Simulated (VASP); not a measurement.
OSZICAR of a VASP run on MgSe (rock salt):

OSZICAR:
```
       N       E                     dE             d eps       ncg     rms          rms(c)
DAV:   1     0.234638799796E+02    0.23464E+02   -0.36139E+03   464   0.808E+02
DAV:   2    -0.676010102089E+01   -0.30224E+02   -0.29254E+02   616   0.103E+02
DAV:   3    -0.774319661484E+01   -0.98310E+00   -0.98310E+00   584   0.248E+01
DAV:   4    -0.774575507002E+01   -0.25585E-02   -0.25585E-02   664   0.144E+00
DAV:   5    -0.774576097836E+01   -0.59083E-05   -0.59083E-05   624   0.577E-02    0.304E+00
DAV:   6    -0.750021679184E+01    0.24554E+00   -0.50287E-01   504   0.339E+00    0.197E+00
DAV:   7    -0.745855396743E+01    0.41663E-01   -0.22454E-01   600   0.241E+00    0.955E-01
DAV:   8    -0.745837022755E+01    0.18374E-03   -0.83776E-03   512   0.680E-01    0.202E-01
DAV:   9    -0.745834703199E+01    0.23196E-04   -0.10144E-04   680   0.809E-02    0.118E-01
DAV:  10    -0.745836761692E+01   -0.20585E-04   -0.13168E-04   584   0.671E-02    0.273E-02
DAV:  11    -0.745836261938E+01    0.49975E-05   -0.20622E-05   528   0.226E-02    0.993E-03
DAV:  12    -0.745836272434E+01   -0.10497E-06   -0.20796E-06   616   0.846E-03    0.204E-03
DAV:  13    -0.745836266633E+01    0.58011E-07   -0.27590E-08   320   0.129E-03
   1 F= -.74583627E+01 E0= -.74583627E+01  d E =-.174498E-14
```

Problem. Which electronic solver shows in the log?

Solution. It is blocked Davidson (ALGO = Normal, or the opening steps of other solvers). The INCAR had ALGO = Normal.

Problem. Can the final energy be trusted as converged?

Solution. Self-consistency was reached. It stopped with EDIFF = 1E-7, NELM = 100 (PBE GGA, plane waves, VASP's PBE PAW potentials (set 64)).

The compound is MgSe in the rock salt structure. This cell is one point of a volume scan, at 0.94 of the reference volume.
